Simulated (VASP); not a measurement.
Input:

```yaml
crystal:
  lattice:
    - [2.87406, 0.00000, 0.00000]
    - [0.00000, 2.87406, 0.00000]
    - [0.00000, 0.00000, 2.87406]
  atoms:
    - { symbol: Ga, position: [0.00000, 0.00000, 0.00000] }
    - { symbol: Ni, position: [0.50000, 0.50000, 0.50000] }
```

Calculation: r2SCAN meta-GGA, VASP's PBE PAW potentials (set 64) (plane waves; VASP). Numerical set-up: 480 eV cut-off, 12×12×12 Γ-centred mesh, first-order Methfessel-Paxton smearing of 0.10 eV, potentials Ga_d Ni.

Each row applies one change to this cell, which was relaxed at other settings and keeps the small stress of the first row; at a fixed cut-off the stress holds a Pulay part, so it need not integrate to ΔE exactly. Stress is in GPa, positive when the cell is compressed.

| change | ΔE (meV/atom) | σxx | σyy | σzz | largest shear component, with its sign (GPa) | largest force (eV/Å) |
|---|---|---|---|---|---|---|
| none | 0.0 | 0.93 | 0.93 | 0.93 | 0.00 | 0.000 |
| biaxial strain of +3.0 % in the yz plane | 17.9 | -8.03 | -8.50 | -8.50 | 0.00 | 0.000 |
| biaxial strain of +3.0 % in the xy plane | 17.9 | -8.50 | -8.50 | -8.03 | 0.00 | 0.000 |
| isotropic strain of +3.0 % | ? | ? | ? | ? | ? | ? |
| uniaxial strain of -1.5 % along y | 2.4 | 3.74 | 3.61 | 3.74 | 0.00 | 0.000 |
| atom 1 (Ga) moved by 0.100 Å along z | ? | ? | ? | ? | ? | ? |
| atom 2 (Ni) moved by 0.075 Å along x | 7.7 | 1.09 | 1.50 | 1.50 | 0.00 | 0.412 |

Question: Fill in the missing entries.

Answer: 
- isotropic strain of +3.0 %, ΔE (meV/atom): 42.1
- isotropic strain of +3.0 %, σxx: -12.04
- isotropic strain of +3.0 %, σyy: -12.04
- isotropic strain of +3.0 %, σzz: -12.04
- isotropic strain of +3.0 %, largest shear component, with its sign (GPa): 0.00
- isotropic strain of +3.0 %, largest force (eV/Å): 0.000
- atom 1 (Ga) moved by 0.100 Å along z, ΔE (meV/atom): 13.6
- atom 1 (Ga) moved by 0.100 Å along z, σxx: 1.96
- atom 1 (Ga) moved by 0.100 Å along z, σyy: 1.96
- atom 1 (Ga) moved by 0.100 Å along z, σzz: 1.15
- atom 1 (Ga) moved by 0.100 Å along z, largest shear component, with its sign (GPa): 0.00
- atom 1 (Ga) moved by 0.100 Å along z, largest force (eV/Å): 0.546

Failed runs are left out, and for metals the shear rows, which the mesh's noise covers.

The structure comes from a computed database's GaNi entry (Pm-3m); how it stands against other phases isn't given here. The run is not spin-polarised, so no magnetic state was tried. The electron count is odd and the run is not spin-polarised, which forces a metal.
